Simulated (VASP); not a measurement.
Level of theory: PBE GGA, VASP's PBE PAW potentials (set 64) (plane waves; VASP).

A VASP calculation is set up with these files.

POSCAR:
```
O2
1
   12.0000000000     0.0000000000     0.0000000000
    0.0000000000    12.5000000000     0.0000000000
    0.0000000000     0.0000000000    13.0000000000
O
2
Direct
  0.5000000000   0.5000000000   0.5474422852
  0.5000000000   0.5000000000   0.4525577148
```

**KPOINTS**
```
Regular mesh
0
gamma
 1 1 1
```

**INCAR**
```
# general
SYSTEM =O2
PREC   =Normal
ENCUT  =450
LREAL  =Auto
LASPH  =.True.
SYMPREC=1E-4

# electronic loop
EDIFF  =1E-6
NELM   =100
NELMIN =4
ALGO   =Normal

# smearing
ISMEAR =0
SIGMA  =0.05

# functional
GGA    =PE

# spin
ISPIN  =2
MAGMOM =2*1.0000
NUPDOWN=2

# output
LWAVE  =.False.
LCHARG =.False.
LORBIT =11
LVHAR  =.True.
```

POTCAR, in this order: O (PBE.64 set). Program: vasp_gam. Read from the step before: WAVECAR.

Output of the run:

**OUTCAR**
```
 ion  position               nearest neighbor table
   1  0.500  0.500  0.547-   2 1.23
   2  0.500  0.500  0.453-   1 1.23
  LATTYP: Found a simple orthorhombic cell.
 ALAT       =    12.0000000000
 B/A-ratio  =     1.0416666667
 C/A-ratio  =     1.0833333333
 Subroutine PRICEL returns:
 Original cell was already a primitive cell.
 Subroutine GETGRP returns: Found  8 space group operations
The static configuration has the point symmetry D_2h.
The dynamic configuration has the point symmetry D_2h.
The overall configuration has the point symmetry D_2h.
 Subroutine INISYM returns: Found  8 space group operations
 Subroutine IBZKPT returns following result:
 Found      1 irreducible k-points:

 Following reciprocal coordinates:
            Coordinates               Weight
  0.000000  0.000000  0.000000      1.000000
   k-points           NKPTS =      1   k-points in BZ     NKDIM =      1   number of bands    NBANDS=     11
   number of dos      NEDOS =    301   number of ions     NIONS =      2
   total plane-waves  NPLWV = 313600
   dimension x,y,z NGX =    64 NGY =   70 NGZ =   70
   dimension x,y,z NGXF=   128 NGYF=  140 NGZF=  140
   ions per type =               2
   PREC   = normal    normal or accurate (medium, high low for compatibility)
   ISTART =      1    job   : 0-new  1-cont  2-samecut
   ICHARG =      0    charge: 1-file 2-atom 10-const
   ISPIN  =      2    spin polarized calculation?
   LNONCOLLINEAR =      F non collinear calculations
   LSORBIT =      F    spin-orbit coupling
   INIWAV =      1    electr: 0-lowe 1-rand  2-diag
   ENCUT  =  450.0 eV  33.07 Ry    5.75 a.u.  20.76 21.62 22.49*2*pi/ulx,y,z
   NELM   =    100;   NELMIN=  4; NELMDL=  0     # of ELM steps
   EDIFF  = 0.1E-05   stopping-criterion for ELM
   LREAL  =      T    real-space projection
   NLSPLINE    = F    spline interpolate recip. space projectors
   LMAXMIX     =    2 max onsite mixed and CHGCAR
   VOSKOWN=      0    Vosko Wilk Nusair interpolation
   EDIFFG = 0.1E-04   stopping-criterion for IOM
   NSW    =      0    number of steps for IOM
   NBLOCK =      1;   KBLOCK =      1    inner block; outer block
   IBRION =     -1    ionic relax: 0-MD 1-quasi-New 2-CG
   NFREE  =      0    steps in history (QN), initial steepest desc. (CG)
   ISIF   =      2    stress and relaxation
   ISYM   =      2    0-nonsym 1-usesym 2-fastsym
   TEIN   =    0.0    initial temperature
   TEBEG  =    0.0;   TEEND  =   0.0 temperature during run
   SMASS  =  -3.00    Nose mass-parameter (am)
   PSTRESS=    0.0 pullay stress
   NELECT =      12.0000    total number of electrons
   EFERMI =   0.00;   METHOD = LEGACY
   ISMEAR =     0;   SIGMA  =   0.05  broadening in eV -4-tet -1-fermi 0-gaus
   IALGO  =     38    algorithm
   LDIAG  =      T    sub-space diagonalisation (order eigenvalues)
   IMIX   =      4    mixing-type and parameters
     AMIX     =   0.40;   BMIX     =  1.00
     AMIX_MAG =   1.60;   BMIX_MAG =  1.00
     AMIN     =   0.10
   GGA     = PE    functional components
   VOSKOWN =     0    Vosko Wilk Nusair interpolation
   LHFCALC =     F    Hartree Fock is set to
   LHFONE  =     F    Hartree Fock one center treatment
   AEXX    =    0.0000 exact exchange contribution
   IVDW    =     0    specifies the selected vdW correction
   LEPSILON=     F    determine dielectric tensor
   LRPA    =     F    only Hartree local field effects (RPA)
  energy-cutoff  :      450.00
  volume of cell :     1950.00
      direct lattice vectors                 reciprocal lattice vectors
    12.000000000  0.000000000  0.000000000     0.083333333  0.000000000  0.000000000
     0.000000000 12.500000000  0.000000000     0.000000000  0.080000000  0.000000000
     0.000000000  0.000000000 13.000000000     0.000000000  0.000000000  0.076923077
 k-point     1 :   0.0000 0.0000 0.0000  plane waves:   21118
...
```

**OSZICAR**
```
       N       E                     dE             d eps       ncg     rms          rms(c)
DAV:   1    -0.988076791068E+01   -0.98808E+01   -0.12845E-07    53   0.174E-03    0.236E-05
DAV:   2    -0.988076790855E+01    0.21294E-08   -0.76533E-10    44   0.219E-04    0.132E-05
DAV:   3    -0.988076790663E+01    0.19207E-08    0.10415E-09    50   0.613E-05    0.626E-06
DAV:   4    -0.988076790538E+01    0.12508E-08    0.11051E-09    34   0.263E-05
   1 F= -.98807679E+01 E0= -.98807679E+01  d E =-.538632E-12  mag=     2.0000
```

### OUTCAR
```
------------------------ aborting loop because EDIFF is reached ----------------------------------------
  FORCE on cell =-STRESS in cart. coord.  units (eV):
  Direction    XX          YY          ZZ          XY          YZ          ZX
  --------------------------------------------------------------------------------------
  Total       -0.4610308     -0.4772108     -0.3197102     -0.0000000      0.0000000      0.0000000
  in kB       -0.3787964     -0.3920904     -0.2626833     -0.0000000      0.0000000      0.0000000
  external PRESSURE =      -0.3445234 kB  Pullay stress =       0.0000000 kB
  volume of cell :     1950.00
      direct lattice vectors                 reciprocal lattice vectors
    12.000000000  0.000000000  0.000000000     0.083333333  0.000000000  0.000000000
     0.000000000 12.500000000  0.000000000     0.000000000  0.080000000  0.000000000
     0.000000000  0.000000000 13.000000000     0.000000000  0.000000000  0.076923077
 POSITION                                       TOTAL-FORCE (eV/Angst)
 -----------------------------------------------------------------------------------
      6.00000      6.25000      7.11675         0.000000      0.000000      0.016494
      6.00000      6.25000      5.88325         0.000000      0.000000     -0.016494
 -----------------------------------------------------------------------------------
    total drift:                                0.000000      0.000000      0.000000
  FREE ENERGIE OF THE ION-ELECTRON SYSTEM (eV)
  ---------------------------------------------------
  free  energy   TOTEN  =        -9.8807679054 eV

  energy  without entropy=       -9.8807679054  energy(sigma->0) =       -9.88076791

 total charge

# of ion       s       p       d       tot
------------------------------------------
    1        1.622   3.278   0.000   4.900
    2        1.622   3.278   0.000   4.900
--------------------------------------------------
tot          3.243   6.556   0.000   9.799

 magnetization (x)

# of ion       s       p       d       tot
------------------------------------------
    1        0.010   0.802   0.000   0.812
    2        0.010   0.802   0.000   0.812
--------------------------------------------------
tot          0.020   1.604   0.000   1.625
```
(Selected blocks of OUTCAR.)

At this cut-off the stress carries a Pulay error, which pulls relaxed volumes low.

The cell is a molecule in a box.
